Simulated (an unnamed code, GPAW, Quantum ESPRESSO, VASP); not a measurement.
## One structure in several programs: FeAl (P1, 2 atoms in the cell)

Self-consistent single point, at a second geometry (atoms moved at random). First geometry:

```xyz
2
Lattice="2.9100 0.0000 0.0000 0.0000 2.9100 0.0000 0.0000 0.0000 2.9100" Properties=species:S:1:pos:R:3 pbc="T T T"
Al     1.4550     1.4550     1.4550
Fe     0.0000     0.0000     0.0000
```

Second geometry:
```
CELL_PARAMETERS angstrom
      2.91000     0.00000     0.00000
      0.00000     2.91000     0.00000
      0.00000     0.00000     2.91000
ATOMIC_POSITIONS crystal
  Al 0.48929 0.51222 0.50729
  Fe 0.01071 0.98778 0.99271
```

Shared settings, as the unnamed code writes them: kpoints.mp_grid.grid = 11 11 11; scf.occupations.method = fermi_dirac; scf.occupations.width = 0.1 eV. Potentials and cutoffs stand in the table.

```tsv
code	model	ΔF from the first geometry (meV/atom)	pressure (GPa)	largest force (eV/Å)	cutoff
GPAW	PBE, GPAW PAW datasets PBE (gpaw-data 1.0.1)	19.5	-4.70	0.758	850 eV
VASP	PBE, VASP's PBE PAW potentials (set 64)	19.1	-5.89	0.742	300 eV
unnamed code	PBE, default PAW files	18.9	-5.96	0.736	default
Quantum ESPRESSO	PBE, PSlibrary ultrasoft (PBE) pseudopotentials	19.1	-5.93	0.746	55 Ry
```

Spin polarisation is off in all four programs, so the values are for nonmagnetic FeAl (B2 structure, atoms displaced). PBE's ground state of B2 FeAl is ferromagnetic.

The spread over the programs that give each value: ΔF from the first geometry within 0.6 meV/atom; pressure within 1.26 GPa; largest force within 0.022 eV/Å.

The unnamed code's pressure is given at a fixed set of plane waves, as the other plane-wave codes print theirs; with its correction for the finite basis it is -5.89 GPa. In the pressure, GPAW (by 1.21) lies more than 1 GPa from the median of the plane-wave programs.

VASP's run is marked for a possible Pulay error in its stress at this cutoff; no cutoff test was made.

The starting cell has typed, rounded lattice constants, without a prior relaxation at this level. For this run, on top of that: atoms moved at random.

Left out of this page: CP2K and SIESTA (not drawn, or without a comparable value).

Keys are those of the unnamed code.
